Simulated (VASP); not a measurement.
Method: HSE06 screened hybrid, VASP's PBE PAW potentials (set 64) (plane waves; VASP).

VASP ran on this input.

### KPOINTS
```
Automatic mesh
0
Gamma
1 1 1
0 0 0
```

POSCAR:
```
AlMg31O32
1
    8.4869590160     0.0000000000     0.0000000000
    0.0000000000     8.4869590160     0.0000000000
    0.0000000000     0.0000000000     8.4869590160
Mg O Al
31 32 1
Direct
  0.5000777267   0.9998590220   0.0004022661
  0.7504230807   0.2495934562   0.0005302283
  0.7503827894   0.9999028829   0.2499406096
  0.0000211664   0.9999777187   0.0002547378
  0.2496485085   0.2495176249   0.0004841404
  0.5000522596   0.4997601814   0.0007487344
  0.7504072931   0.7502322481   0.0004766040
  0.2495037705   0.9998134582   0.2499079606
  0.4998734872   0.2488475997   0.2498834646
  0.7507412146   0.4997946660   0.2498949290
  0.5000621110   0.9997577004   0.5003284775
  0.7508643491   0.2490368555   0.5005966342
  0.7505962797   0.9998776985   0.7507086405
  0.0000235824   0.4999525060   0.0004393126
  0.2496448889   0.7502005631   0.0004035062
  0.9999261222   0.2496015696   0.2500853448
  0.2491128269   0.4997517933   0.2498094070
  0.4999712835   0.7506188087   0.2496473986
  0.0000635237   0.9998992693   0.5002386293
  0.2494103736   0.2489691087   0.5005139393
  0.7507902729   0.7506153565   0.5004401785
  0.2497509522   0.9998525597   0.7507191018
  0.5001667070   0.2489253030   0.7513444661
  0.7507935292   0.5000366595   0.7512945872
  0.9999555399   0.7501906374   0.2500161860
  0.0001928431   0.4999266817   0.5005795960
  0.2493130148   0.7507153513   0.5004001537
  0.0001669204   0.2496762434   0.7507554528
  0.2495146681   0.4998396515   0.7514106197
  0.5002134390   0.7505829671   0.7513360187
  0.0002061699   0.7503070529   0.7507011021
  0.7495401481   0.2503298063   0.2509666789
  0.9999920219   0.4998964283   0.2528097041
  0.0000298964   0.2522469246   0.5004367004
  0.2503646509   0.2502040945   0.2509181863
  0.4999369638   0.4997148456   0.2654994158
  0.7495193819   0.7494245945   0.2508761236
  0.9999557749   0.9999053557   0.2509025095
  0.4999550473   0.2643767243   0.5005197675
  0.7349018031   0.4999289069   0.5006591932
  0.0001033050   0.7475975879   0.5003310713
  0.7497138476   0.2503342418   0.7500138482
  0.0001450097   0.4999852627   0.7481862450
  0.0000450391   0.2506654581   0.0004324282
  0.2503985118   0.7493568187   0.2507854270
  0.4999431686   0.9997864984   0.2525845072
  0.2650897262   0.4997530993   0.5006047343
  0.5000822284   0.7352014165   0.5004569487
  0.7478568434   0.9999077226   0.5003269228
  0.2505672769   0.2502739446   0.7500422395
  0.5001540699   0.4998833396   0.7357242417
  0.7497058285   0.7494557249   0.7499963674
  0.0001594899   0.9999587145   0.7496311260
  0.5000381728   0.2520703888   0.0004933438
  0.7477600187   0.4999096671   0.0005858565
  0.0000085272   0.7492628877   0.0003967524
  0.2523013689   0.9998114512   0.5002809714
  0.2506178854   0.7494909401   0.7500148835
  0.5001930146   0.9998666626   0.7481711530
  0.2523396034   0.4998404785   0.0005474593
  0.5000579399   0.7475382025   0.0004896704
  0.7494771714   0.9998894449   0.0003680280
  0.2506290506   0.9998629773   0.0003785691
  0.5000785200   0.4997691940   0.5006554985
```

INCAR:
```
ISYM  =  0
SYSTEM  =  AlMg31O32
ENCUT  =  400
NELM  =  50   ! most electronic steps
LREAL  =  Auto
ISIF  =  0
EDIFF  =  1E-5   ! SCF stop (eV)
ALGO  =  Normal
ISMEAR  =  0   ! Gaussian
HFSCREEN  =  0.2
LCHARG  =  .FALSE.
NELECT  =  258.0
LHFCALC  =  .TRUE.
LASPH  =  .TRUE.   ! aspherical one-centre terms
AEXX  =  0.25
LWAVE  =  .FALSE.
NELMIN  =  4
PREC  =  Normal
SIGMA  =  0.05   ! width (eV)
GGA  =  PE
PRECFOCK  =  Fast
```

POTCAR, in this order: Mg O Al (PBE.64 set). Program: vasp_gam. Read from the step before: WAVECAR.

Output

### OSZICAR
```
       N       E                     dE             d eps       ncg     rms          rms(c)
DAV:   1    -0.448804243008E+03   -0.44880E+03   -0.82250E+00   324   0.796E+00    0.578E+00
DAV:   2    -0.448868352387E+03   -0.64109E-01   -0.18118E-01   368   0.100E+00    0.516E+00
DAV:   3    -0.448850197845E+03    0.18155E-01   -0.14939E-02   376   0.278E-01    0.360E+00
DAV:   4    -0.448845625638E+03    0.45722E-02   -0.45412E-03   368   0.152E-01    0.215E+00
DAV:   5    -0.448843985654E+03    0.16400E-02   -0.50593E-04   360   0.812E-02    0.127E+00
DAV:   6    -0.448843402055E+03    0.58360E-03   -0.23041E-04   344   0.598E-02    0.738E-01
DAV:   7    -0.448843209924E+03    0.19213E-03   -0.67556E-05   360   0.324E-02    0.427E-01
DAV:   8    -0.448843142706E+03    0.67218E-04   -0.21329E-05   208   0.176E-02    0.251E-01
DAV:   9    -0.448843119779E+03    0.22927E-04   -0.11853E-05   184   0.128E-02    0.144E-01
DAV:  10    -0.448843112175E+03    0.76034E-05   -0.35110E-06   192   0.670E-03
   1 F= -.44884311E+03 E0= -.44884311E+03  d E =-.248514E-11
```

### OUTCAR
```
------------------------ aborting loop because EDIFF is reached ----------------------------------------
  volume of cell :      611.30
      direct lattice vectors                 reciprocal lattice vectors
     8.486959016  0.000000000  0.000000000     0.117827834  0.000000000  0.000000000
     0.000000000  8.486959016  0.000000000     0.000000000  0.117827834  0.000000000
     0.000000000  0.000000000  8.486959016     0.000000000  0.000000000  0.117827834
 POSITION                                       TOTAL-FORCE (eV/Angst)
 -----------------------------------------------------------------------------------
      4.24414      8.48576      0.00341        -0.002470     -0.000577     -0.001429
      6.36881      2.11829      0.00450        -0.003048     -0.000399     -0.001702
      6.36847      8.48613      2.12124        -0.000037     -0.003104      0.009584
      0.00018      8.48677      0.00216         0.001717     -0.004254      0.006294
      2.11876      2.11765      0.00411         0.004433     -0.001550      0.001749
      4.24392      4.24144      0.00635         0.000803      0.003154     -0.005229
      6.36868      6.36719      0.00404         0.000289     -0.002832      0.004257
      2.11753      8.48538      2.12096         0.005384     -0.002494      0.006915
      4.24241      2.11196      2.12075         0.006128      0.016508     -0.003803
      6.37151      4.24174      2.12085        -0.005827      0.002706     -0.002163
      4.24401      8.48490      4.24627         0.002090      0.001180      0.006311
      6.37255      2.11357      4.24854        -0.010639      0.007940     -0.004096
      6.37028      8.48592      6.37123        -0.009652      0.000383      0.001232
      0.00020      4.24308      0.00373        -0.000548     -0.000989     -0.000424
      2.11873      6.36692      0.00342         0.004799     -0.000617      0.007038
      8.48633      2.11836      2.12246         0.005370     -0.003427      0.005702
      2.11421      4.24137      2.12012         0.016316      0.003845      0.002502
      4.24324      6.37047      2.11875         0.000616     -0.007748      0.008821
      0.00054      8.48610      4.24550        -0.001017      0.001450      0.004574
      2.11674      2.11299      4.24784        -0.003203      0.008577     -0.000421
      6.37193      6.37044      4.24722        -0.004680      0.001248     -0.000644
      2.11963      8.48571      6.37132         0.003890      0.000201      0.003113
      4.24489      2.11262      6.37663        -0.002175      0.010804     -0.010244
      6.37195      4.24379      6.37621        -0.002418     -0.010926     -0.003147
      8.48658      6.36684      2.12188         0.002417     -0.000575      0.003419
      0.00164      4.24286      4.24840        -0.001969     -0.002609     -0.006155
      2.11591      6.37129      4.24688         0.010302     -0.012045      0.002826
      0.00142      2.11899      6.37163        -0.004033     -0.003243      0.000950
      2.11762      4.24212      6.37719        -0.001431      0.002088     -0.014539
      4.24529      6.37017      6.37656        -0.006709      0.001879     -0.011975
      0.00175      6.36783      6.37117        -0.003694     -0.005561      0.004438
      6.36132      2.12454      2.12994         0.002578     -0.002865     -0.003759
      8.48689      4.24260      2.14559        -0.000658     -0.001605     -0.013100
      0.00025      2.14081      4.24719         0.004233     -0.011785      0.000247
      2.12483      2.12347      2.12953         0.001447      0.003673     -0.003462
      4.24294      4.24106      2.25328         0.004448      0.004795      0.092275
      6.36114      6.36034      2.12918         0.005463      0.000057     -0.000593
      8.48658      8.48616      2.12940         0.002093     -0.000603      0.004991
      4.24310      2.24375      4.24789         0.010033      0.107165      0.002997
      6.23708      4.24288      4.24907        -0.084605     -0.007322     -0.009925
      0.00088      6.34483      4.24629        -0.002468      0.009604      0.005690
      6.36279      2.12458      6.36534        -0.001468      0.000726      0.002671
      0.00123      4.24335      6.34983        -0.001727     -0.002437      0.007502
      0.00038      2.12739      0.00367        -0.000778     -0.005714      0.000164
      2.12512      6.35976      2.12841         0.000380      0.003500      0.003776
      4.24300      8.48515      2.14367         0.005212      0.002820     -0.007513
      2.24981      4.24138      4.24861         0.090110      0.007998     -0.002686
      4.24418      6.23962      4.24736        -0.004294     -0.104140      0.001675
      6.34703      8.48618      4.24625         0.007377     -0.003892      0.003120
      2.12655      2.12406      6.36558        -0.002937      0.000033      0.000471
      4.24479      4.24249      6.24406        -0.005531     -0.004651     -0.098181
      6.36272      6.36060      6.36519         0.000686      0.003194      0.000625
      0.00135      8.48661      6.36209        -0.002424     -0.003780      0.004541
      4.24380      2.13931      0.00419         0.000988     -0.006385      0.001753
      6.34621      4.24271      0.00497         0.009268     -0.002390     -0.005512
      0.00007      6.35896      0.00337         0.002834     -0.000712     -0.000906
      2.14127      8.48536      4.24586        -0.010516      0.002236      0.006571
      2.12698      6.36090      6.36535        -0.006406     -0.002494     -0.000816
      4.24512      8.48583      6.34970        -0.005737     -0.003218      0.007891
      2.14160      4.24213      0.00465        -0.010666      0.000154     -0.003594
      4.24397      6.34433      0.00416         0.000531      0.011797     -0.001990
      6.36078      8.48602      0.00312        -0.002796      0.001458      0.002568
      2.12708      8.48580      0.00321         0.001766      0.000551     -0.000304
      4.24415      4.24152      4.24904        -0.007439      0.005221     -0.010945
 -----------------------------------------------------------------------------------
    total drift:                               -0.002459     -0.010267      0.011335
  FREE ENERGIE OF THE ION-ELECTRON SYSTEM (eV)
  ---------------------------------------------------
  free  energy   TOTEN  =      -448.8431121755 eV

  energy  without entropy=     -448.8431121755  energy(sigma->0) =     -448.84311218

  exchange ACFDT corr.  =         0.00000000  see jH, gK, PRB 81, 115126
```
(Selected blocks of OUTCAR.)

The cell is charged, with a uniform compensating background. The supercell is sampled at Γ alone, which is coarse: total energies, pressure and levels can be off, energies of defects by several tenths of an eV.

The cell is a supercell with a defect, built from MgO (rock salt): Al_Mg, charge -1. The cell's shape comes from a PBE relaxation. The run is not spin-polarised, so no state with unpaired spins was tried.
